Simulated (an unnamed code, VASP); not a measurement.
# Te2W: VASP beside the unnamed code, part 2 of 2

One calculation is typed for both programs; each brings its own data sets. How far apart do they land? The cell is taken from a series of runs on this material, whose earlier steps may have relaxed, scaled, displaced or heated it; both programs get it as it stands.

VASP 6.6.1 and the unnamed code.

So far: The structure; the unnamed code: zone-centre phonons, LDA.

## (3) VASP: zone-centre phonons, LDA

Level of this step: LDA, no spin polarisation; plane waves and PAW (W, Te) (VASP).

The same cell, functional (in two slightly different forms), mesh and smearing now go to VASP, with its own data sets.

Lines of VASP's logs that name or quote its potential files are left out.

INCAR reads:

```
SYSTEM = Te2W
PREC = Accurate
ENCUT = 600
EDIFF = 1E-08
NELM = 120
ISMEAR = 1
SIGMA = 0.2
LREAL = .FALSE.
ALGO = Normal
GGA = PW92
NBANDS = 15
LASPH = .TRUE.
LORBIT = 11
LWAVE = .FALSE.
LCHARG = .FALSE.
ISIF = 2
IBRION = 8
GGA_COMPAT = .FALSE.
NELMDL = -8
KPAR = 2
```

POSCAR reads:

```
Te2W
1.0
    3.4826735735      0.0000000000      0.0000000000
   -1.7413367867      3.0160837877      0.0000000000
    0.0000000000      0.0000000000     30.4240000000
W Te
1 2
Direct
    0.0000000000      0.0000000000      0.3286878780
    0.3333333333      0.6666666667      0.3886020086
    0.6666666667      0.3333333333      0.2687737474
```

KPOINTS reads:

```
Automatic mesh
0
Gamma
15 15 1
0 0 0
```

PAW data sets: W and Te (LDA family, release 64).

Started as:

```bash
$ mpirun -np 2 vasp_std
```

Numbers of over 12 decimals in the logs are rounded to 6 here.

The log of the run:

```text
[banner, memory and clock lines left out]
running    2 mpi-ranks, on    1 nodes
 distrk:  each k-point on    1 cores,    2 groups
 distr:  one band on    1 cores,    1 groups

 POSCAR found type information on POSCAR W Te
 POSCAR found :  2 types and       3 ions
|                                                                             |
|               ----> ADVICE to this user running VASP <----                  |
|                                                                             |
|     You enforced a specific xc type in the INCAR file but a different       |
|     [... a line on the potential file left out ...]
|     I HOPE YOU KNOW WHAT YOU ARE DOING!                                     |
|                                                                             |

 LDA part: xc-table for (Slater(with rela. corr.)+PW92), standard interpolation
 POSCAR, INCAR and KPOINTS ok, starting setup
 FFT: planning ... GRIDC
 FFT: planning ... GRID_SOFT
 FFT: planning ... GRID
 WAVECAR not read
 entering main loop
       N       E                     dE             d eps       ncg     rms          rms(c)
DAV:   1     0.124966704977E+03    0.12497E+03   -0.55851E+03   810   0.914E+02
DAV:   2    -0.700800909796E+01   -0.13197E+03   -0.12432E+03  1391   0.144E+02
DAV:   3    -0.216484069934E+02   -0.14640E+02   -0.14452E+02  1160   0.587E+01
DAV:   4    -0.220751199702E+02   -0.42671E+00   -0.42464E+00  1039   0.132E+01
DAV:   5    -0.220893925203E+02   -0.14273E-01   -0.14271E-01  1313   0.231E+00
DAV:   6    -0.220895518051E+02   -0.15928E-03   -0.15928E-03  1101   0.213E-01
DAV:   7    -0.220895562118E+02   -0.44067E-05   -0.44067E-05  1324   0.330E-02
DAV:   8    -0.220895562966E+02   -0.84758E-07   -0.84691E-07  1125   0.350E-03    0.194E+01
DAV:   9    -0.215692416598E+02    0.52031E+00   -0.15174E+00  1022   0.697E+00    0.889E+00
DAV:  10    -0.215070188011E+02    0.62223E-01   -0.14278E+00  1020   0.713E+00    0.380E+00
DAV:  11    -0.213584101106E+02    0.14861E+00   -0.32510E-01   957   0.389E+00    0.913E-01
DAV:  12    -0.213578248135E+02    0.58530E-03   -0.62037E-02  1055   0.142E+00    0.440E-01
DAV:  13    -0.213563677004E+02    0.14571E-02   -0.57102E-03  1041   0.515E-01    0.150E-01
DAV:  14    -0.213565038039E+02   -0.13610E-03   -0.56702E-04  1041   0.159E-01    0.140E-01
[...]
DAV:  24    -0.213574842135E+02   -0.39139E-05   -0.66264E-08   911   0.749E-04    0.115E-03
DAV:  25    -0.213574855511E+02   -0.13376E-05   -0.64901E-08  1027   0.122E-03    0.141E-03
DAV:  26    -0.213574864899E+02   -0.93887E-06   -0.10550E-08   825   0.482E-04    0.472E-04
DAV:  27    -0.213574868916E+02   -0.40166E-06   -0.29174E-09   821   0.250E-04    0.290E-04
DAV:  28    -0.213574869977E+02   -0.10611E-06   -0.10828E-09   825   0.264E-04    0.138E-04
DAV:  29    -0.213574871113E+02   -0.11366E-06   -0.19394E-09   687   0.237E-04    0.986E-05
DAV:  30    -0.213574871386E+02   -0.27239E-07    0.49267E-10   783   0.117E-04    0.119E-04
DAV:  31    -0.213574871441E+02   -0.55433E-08    0.82845E-10   678   0.441E-05
   1 F= -.21357487E+02 E0= -.21358071E+02  d E =0.175149E-02
 Linear response reoptimize wavefunctions to high precision
DAV:   1    -0.213574871504E+02   -0.62905E-08    0.82769E-10   678   0.392E-05
DAV:   2    -0.213574871505E+02   -0.75488E-10    0.88686E-10   734   0.164E-05
 Linear response DOF=           4
 Linear response progress:
  Degree of freedom:   1/  4
       N       E                     dE             d eps       ncg     rms          rms(c)
RMM:   1    -0.119237585953E+00   -0.11924E+00   -0.97898E-02  3160   0.173E+00
RMM:   2    -0.117138713046E+00    0.20989E-02   -0.25376E-03  2952   0.259E-01    0.105E-01
RMM:   3    -0.116900466531E+00    0.23825E-03   -0.15731E-04  3094   0.681E-02    0.593E-02
RMM:   4    -0.116888422296E+00    0.12044E-04   -0.16755E-04  3038   0.741E-02    0.801E-03
RMM:   5    -0.116910266513E+00   -0.21844E-04   -0.24298E-06  3343   0.104E-02    0.287E-03
RMM:   6    -0.116916114138E+00   -0.58476E-05   -0.17783E-07  3394   0.245E-03    0.959E-04
RMM:   7    -0.116916074362E+00    0.39776E-07    0.50923E-08  3401   0.916E-04    0.411E-04
RMM:   8    -0.116914934520E+00    0.11398E-05    0.83294E-08  3546   0.280E-04    0.134E-04
RMM:   9    -0.116914630655E+00    0.30387E-06    0.92529E-09  3490   0.103E-04    0.407E-05
RMM:  10    -0.116914664968E+00   -0.34313E-07    0.34300E-09  3592   0.332E-05    0.998E-06
RMM:  11    -0.116914695109E+00   -0.30140E-07   -0.63253E-09  3572   0.108E-05    0.301E-06
RMM:  12    -0.116914703380E+00   -0.82713E-08   -0.57055E-10  3408   0.423E-06    0.160E-06
 first order change of Fermi-energy   0.89931E-04
 force on displaced ion       1 direction 1 :  -8.754   0.000   0.000
 Linear response progress:
  Degree of freedom:   2/  4
       N       E                     dE             d eps       ncg     rms          rms(c)
RMM:   1    -0.162499306567E+00   -0.16250E+00   -0.13412E-01  1499   0.188E+00
RMM:   2    -0.153530028447E+00    0.89693E-02   -0.48056E-03  1252   0.390E-01    0.176E-01
RMM:   3    -0.153101205341E+00    0.42882E-03   -0.46988E-04  1365   0.113E-01    0.979E-02
RMM:   4    -0.153141395819E+00   -0.40190E-04   -0.21622E-04  1328   0.805E-02    0.313E-02
RMM:   5    -0.153227195835E+00   -0.85800E-04   -0.29455E-05  1350   0.280E-02    0.123E-02
RMM:   6    -0.153282376113E+00   -0.55180E-04   -0.19672E-06  1393   0.894E-03    0.355E-03
RMM:   7    -0.153279840761E+00    0.25354E-05   -0.25190E-07  1385   0.293E-03    0.119E-03
RMM:   8    -0.153278789544E+00    0.10512E-05   -0.28248E-08  1432   0.949E-04    0.659E-04
RMM:   9    -0.153277470301E+00    0.13192E-05   -0.20578E-08  1409   0.517E-04    0.106E-04
RMM:  10    -0.153277376194E+00    0.94106E-07   -0.93206E-09  1459   0.182E-04    0.515E-05
RMM:  11    -0.153277468634E+00   -0.92439E-07   -0.71569E-09  1458   0.958E-05    0.323E-05
RMM:  12    -0.153277493748E+00   -0.25114E-07   -0.16670E-08  1509   0.119E-04    0.177E-05
RMM:  13    -0.153277464304E+00    0.29443E-07    0.40287E-08  1521   0.664E-05    0.705E-06
RMM:  14    -0.153277484042E+00   -0.19737E-07   -0.36776E-08  1545   0.623E-05    0.481E-06
RMM:  15    -0.153277483464E+00    0.57800E-09    0.14356E-08  1481   0.186E-05    0.166E-06
 first order change of Fermi-energy  -0.26713E-02
 force on displaced ion       1 direction 3 :  -0.000  -0.000 -18.655
 Linear response progress:
  Degree of freedom:   3/  4
       N       E                     dE             d eps       ncg     rms          rms(c)
RMM:   1    -0.384682519469E-01   -0.38468E-01    0.18887E-02  8052   0.104E+00
RMM:   2    -0.380277733838E-01    0.44048E-03   -0.14563E-03  5620   0.255E-01    0.708E-02
RMM:   3    -0.380327259394E-01   -0.49526E-05   -0.91662E-05  5642   0.573E-02    0.410E-02
RMM:   4    -0.380366784630E-01   -0.39525E-05   -0.18967E-05  5780   0.224E-02    0.138E-02
RMM:   5    -0.380368040914E-01   -0.12563E-06   -0.24003E-06  6051   0.696E-03    0.251E-03
RMM:   6    -0.380271344609E-01    0.96696E-05   -0.81273E-08  5863   0.330E-03    0.585E-04
RMM:   7    -0.380267998304E-01    0.33463E-06   -0.54808E-08  6277   0.595E-04    0.461E-04
RMM:   8    -0.380265977955E-01    0.20203E-06    0.11304E-08  6194   0.197E-04    0.173E-04
RMM:   9    -0.380265332988E-01    0.64497E-07    0.29786E-08  6080   0.870E-05    0.504E-05
RMM:  10    -0.380265012866E-01    0.32012E-07    0.76616E-09  6395   0.268E-05    0.175E-05
RMM:  11    -0.380264916311E-01    0.96555E-08   -0.51453E-09  6225   0.846E-06    0.874E-06
 first order change of Fermi-energy   0.12995E-03
 force on displaced ion       2 direction 1 :  -5.501   0.001  -0.000
 Linear response progress:
  Degree of freedom:   4/  4
       N       E                     dE             d eps       ncg     rms          rms(c)
RMM:   1    -0.898528733917E-01   -0.89853E-01    0.55851E-02  1903   0.118E+00
RMM:   2    -0.888788419145E-01    0.97403E-03   -0.28565E-03  1308   0.328E-01    0.201E-01
RMM:   3    -0.887074116501E-01    0.17143E-03   -0.74702E-04  1347   0.144E-01    0.176E-01
RMM:   4    -0.886545736609E-01    0.52838E-04   -0.23597E-04  1339   0.684E-02    0.892E-02
RMM:   5    -0.886309690859E-01    0.23605E-04   -0.70100E-05  1354   0.459E-02    0.171E-02
RMM:   6    -0.886269375943E-01    0.40315E-05   -0.33423E-06  1442   0.104E-02    0.829E-03
RMM:   7    -0.886230058748E-01    0.39317E-05   -0.15118E-06  1380   0.620E-03    0.285E-03
RMM:   8    -0.886240883069E-01   -0.10824E-05   -0.10629E-07  1430   0.135E-03    0.167E-03
RMM:   9    -0.886256498236E-01   -0.15615E-05   -0.23595E-08  1415   0.901E-04    0.657E-04
RMM:  10    -0.886271792674E-01   -0.15294E-05   -0.30873E-08  1404   0.383E-04    0.234E-04
RMM:  11    -0.886286043862E-01   -0.14251E-05   -0.12494E-07  1400   0.298E-04    0.805E-05
RMM:  12    -0.886298883733E-01   -0.12840E-05   -0.34313E-07  1456   0.294E-04    0.869E-05
RMM:  13    -0.886306674595E-01   -0.77909E-06   -0.30335E-07  1507   0.239E-04    0.394E-05
RMM:  14    -0.886307267699E-01   -0.59310E-07   -0.14316E-07  1536   0.132E-04    0.345E-05
RMM:  15    -0.886307548556E-01   -0.28086E-07   -0.13345E-07  1530   0.691E-05    0.156E-05
RMM:  16    -0.886307861212E-01   -0.31266E-07   -0.10298E-08  1528   0.417E-05    0.118E-05
RMM:  17    -0.886308023334E-01   -0.16212E-07   -0.60949E-08  1511   0.279E-05    0.111E-05
RMM:  18    -0.886308044318E-01   -0.20984E-08   -0.36944E-08  1380   0.110E-05    0.516E-06
 first order change of Fermi-energy  -0.22241E+00
 force on displaced ion       2 direction 3 :  -0.000   0.000 -11.304
 Linear response finished
```

Parts of OUTCAR (step 3):

```text
ion  position               nearest neighbor table
   1  0.000  0.000  0.329-   3 2.71   2 2.71   3 2.71   2 2.71   3 2.71   2 2.71
   2  0.333  0.667  0.389-   1 2.71   1 2.71   1 2.71
   3  0.667  0.333  0.269-   1 2.71   1 2.71   1 2.71

  LATTYP: Found a hexagonal cell.
 ALAT       =     3.4826735735
 C/A-ratio  =     8.7358172846

 Subroutine GETGRP returns: Found 12 space group operations
 (whereof  6 operations were pure point group operations)

The static configuration has the point symmetry C_3v.
 The point group associated with its full space group is D_3d.

 Found     27 irreducible k-points:

   k-points           NKPTS =     27   k-points in BZ     NKDIM =     27   number of bands    NBANDS=     15

   dimension x,y,z NGX =    28 NGY =   28 NGZ =  250
   dimension x,y,z NGXF=    56 NGYF=   56 NGZF=  500

   ENCUT  =  600.0 eV  44.10 Ry    6.64 a.u.   6.96  6.96 60.76*2*pi/ulx,y,z

   NELECT =      18.0000    total number of electrons

 k-points in reciprocal lattice and weights: Automatic mesh
   0.00000000  0.00000000  0.00000000       0.004
   0.06666667  0.00000000  0.00000000       0.027
   0.13333333  0.00000000  0.00000000       0.027
   0.20000000  0.00000000  0.00000000       0.027
   0.26666667  0.00000000  0.00000000       0.027
   0.33333333  0.00000000  0.00000000       0.027
   0.40000000  0.00000000  0.00000000       0.027
   0.46666667 -0.00000000  0.00000000       0.027
   0.06666667  0.06666667  0.00000000       0.027
[...]
0.33333333  0.26666667  0.00000000       0.053
   0.33333333  0.33333333  0.00000000       0.009

 average (electrostatic) potential at core
       1 -48.0034       2 -97.1366       3 -97.1366

  Total       -1.2383044     -1.2383044     -0.0831817     -0.0000000      0.0000000      0.0000000
  in kB       -6.2081976     -6.2081976     -0.4170286     -0.0000000      0.0000000      0.0000000
  external PRESSURE =      -4.2778079 kB  Pullay stress =       0.0000000 kB

  energy-cutoff  :      600.00
  volume of cell :      319.57
      direct lattice vectors                 reciprocal lattice vectors
     3.482673574  0.000000000  0.000000000     0.287135725  0.165777888  0.000000000
    -1.741336787  3.016083788  0.000000000     0.000000000  0.331555776  0.000000000
     0.000000000  0.000000000 30.424000000     0.000000000  0.000000000  0.032868788

 POSITION                                       TOTAL-FORCE (eV/Angst)
 -----------------------------------------------------------------------------------
      0.00000      0.00000     10.00000         0.000000      0.000000      0.000000
     -0.00000      2.01072     11.82283         0.000000      0.000000     -0.021375
      1.74134      1.00536      8.17717        -0.000000      0.000000      0.021375
 -----------------------------------------------------------------------------------
    total drift:                                0.000000     -0.000000      0.000000

 Eigenvectors and eigenvalues of the dynamical matrix
 ----------------------------------------------------

   1 f  =    6.530196 THz    41.030432 2PiTHz  217.823895 cm-1    27.006709 meV
             X         Y         Z           dx          dy          dz
      0.000000  0.000000 10.000000     0.000000    0.000000   -0.762597
     -0.000000  2.010723 11.822828     0.000000    0.000000    0.457409
      1.741337  1.005361  8.177172    -0.000000   -0.000000    0.457409

   2 f  =    5.045650 THz    31.702752 2PiTHz  168.304755 cm-1    20.867121 meV
             X         Y         Z           dx          dy          dz
      0.000000  0.000000 10.000000     0.000000    0.000000   -0.000000
     -0.000000  2.010723 11.822828     0.000000    0.000000    0.707107
      1.741337  1.005361  8.177172    -0.000000   -0.000000   -0.707107

   3 f  =    4.474904 THz    28.116650 2PiTHz  149.266727 cm-1    18.506707 meV
             X         Y         Z           dx          dy          dz
      0.000000  0.000000 10.000000     0.686530    0.331351    0.000000
     -0.000000  2.010723 11.822828    -0.412154   -0.198924   -0.000000
      1.741337  1.005361  8.177172    -0.412154   -0.198924    0.000000

   4 f  =    4.474904 THz    28.116650 2PiTHz  149.266727 cm-1    18.506707 meV
             X         Y         Z           dx          dy          dz
      0.000000  0.000000 10.000000    -0.331351    0.686530   -0.000000
     -0.000000  2.010723 11.822828     0.198924   -0.412154   -0.000000
      1.741337  1.005361  8.177172     0.198924   -0.412154   -0.000000

   5 f  =    3.561627 THz    22.378365 2PiTHz  118.803101 cm-1    14.729701 meV
             X         Y         Z           dx          dy          dz
      0.000000  0.000000 10.000000     0.000000    0.000000    0.000000
     -0.000000  2.010723 11.822828     0.636815    0.307355   -0.000000
      1.741337  1.005361  8.177172    -0.636815   -0.307355    0.000000

   6 f  =    3.561627 THz    22.378365 2PiTHz  118.803101 cm-1    14.729701 meV
             X         Y         Z           dx          dy          dz
      0.000000  0.000000 10.000000     0.000000   -0.000000   -0.000000
     -0.000000  2.010723 11.822828    -0.307355    0.636815   -0.000000
      1.741337  1.005361  8.177172     0.307355   -0.636815   -0.000000

   7 f/i=    0.000625 THz     0.003925 2PiTHz    0.020835 cm-1     0.002583 meV
             X         Y         Z           dx          dy          dz
      0.000000  0.000000 10.000000     0.113795   -0.637129   -0.000000
     -0.000000  2.010723 11.822828     0.094775   -0.530638   -0.000000
      1.741337  1.005361  8.177172     0.094775   -0.530638   -0.000000

   8 f/i=    0.000625 THz     0.003925 2PiTHz    0.020835 cm-1     0.002583 meV
             X         Y         Z           dx          dy          dz
      0.000000  0.000000 10.000000    -0.637129   -0.113795    0.000000
     -0.000000  2.010723 11.822828    -0.530638   -0.094775    0.000000
      1.741337  1.005361  8.177172    -0.530638   -0.094775    0.000000

   9 f/i=    0.001980 THz     0.012442 2PiTHz    0.066054 cm-1     0.008190 meV
             X         Y         Z           dx          dy          dz
      0.000000  0.000000 10.000000     0.000000    0.000000    0.646874
     -0.000000  2.010723 11.822828     0.000000    0.000000    0.539238
      1.741337  1.005361  8.177172     0.000000    0.000000    0.539238

 ELASTIC MODULI CONTR FROM IONIC RELAXATION (kBar)
 Direction    XX          YY          ZZ          XY          YZ          ZX
 --------------------------------------------------------------------------------
 XX        -135.6425    -81.3886   -219.4104     -0.0000     76.5863      0.0000
 YY         -81.3886   -135.6425   -219.4104     -0.0000    -76.5863     -0.0000
 ZZ        -219.4104   -219.4104   -443.6314     -0.0000     -0.0000      0.0000
 XY          -0.0000     -0.0000     -0.0000    -27.1270     -0.0000     70.5151
 YZ          76.5863    -76.5863     -0.0000     -0.0000   -216.2226     -0.0000
 ZX           0.0000     -0.0000      0.0000     70.5151     -0.0000   -183.2999
 --------------------------------------------------------------------------------
```

This run has no spin polarisation, so a moment on W, if there is one, isn't seen. Energies printed during the response cycles are not total energies of the cell. The data set W keeps the semicore shell frozen, which is cheaper and a little less accurate.

## (4) Side by side

Known differences besides the potentials themselves: the unnamed code cuts the interaction across the vacuum, VASP repeats the sheet without a dipole correction; the data sets hold 46 valence electrons in the unnamed code (on its PAW soft_1 files) and 18 in VASP; the cutoff is 420 eV in the unnamed code and 600 eV in VASP; VASP's log shows a relativistic correction to its local exchange, the unnamed code's none. Total energies have different zeros and are not compared.

Compared:

```tsv
quantity	unnamed code	VASP	difference
optical mode 1 to 2 (cm⁻¹)	119.0	118.8	+0.12 %
optical mode 3 to 4 (cm⁻¹)	150.2	149.3	+0.65 %
optical mode 5 (cm⁻¹)	167.0	168.3	-0.76 %
optical mode 6 (cm⁻¹)	218.6	217.8	+0.33 %
```

Modes are paired by rising frequency, not by their patterns, so a pair may set unlike modes beside each other; they are those without the splitting of longitudinal modes. Where the cell holds vacuum, a pressure given here is an average over it and none of the material.

## (5) Outcome

```json
{"r.m.s. difference of the optical zone-centre modes, each program's sorted by frequency (zone-centre phonons, LDA)": "0.82 cm⁻¹", "difference in optical mode 5 (zone-centre phonons, LDA)": "-0.8 %"}
```

The r.m.s. difference of the optical zone-centre modes, each program's sorted by frequency is 0.82 cm⁻¹ (zone-centre phonons, LDA). The data sets hold unlike numbers of valence electrons (46 in the unnamed code and 18 in VASP), so part of the differences may come from the potentials. Among the rows given in per cent, the largest difference of the zone-centre phonons, LDA pair is in optical mode 5, -0.8 %. How closely two codes agree says nothing of how well the functional describes the real material.

[Lines on the potential files, build, host, timing and source positions are cut from VASP's logs without a mark.]

[Logs are printed without paths, hosts, clocks, repeated set-up lines and the standing remarks that a program may print on its own settings, such as how far it seeks lower states.]

[Hosts, paths, dates, database ids (printed as entryN), source tags and the programs' standing remarks are cut or masked in the printed files.]

[VASP runs that did not converge can be left out without a line of their own.]
